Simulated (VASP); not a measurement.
Given:

```
CELL_PARAMETERS angstrom
      0.00000     2.96710     2.96710
      2.96710     0.00000     2.96710
      2.96710     2.96710     0.00000
ATOMIC_POSITIONS crystal
  Eu 0.00000 0.00000 0.00000
  S  0.50000 0.50000 0.50000
```

Computed with PBE GGA, VASP's PBE PAW potentials (set 64) (plane waves; VASP). Numerical set-up: 520 eV cut-off, 8×8×8 Γ-centred mesh, Gaussian smearing of 0.050 eV, potentials Eu_2 S.

The 4f electrons are frozen in the core of the lanthanide potential, so 4f levels, which can set the real gap, and their magnetism are missing.

### Question
Give the stress tensor in GPa (positive for a compressed cell).

### Answer

```
-1.60   0.00   0.00
 0.00  -1.60   0.00
 0.00   0.00  -1.60
```
The pressure is its mean diagonal, -1.60 GPa.

The compound is EuS in the rock salt structure. This cell is one point of a volume scan, at 1.03 of the reference volume.
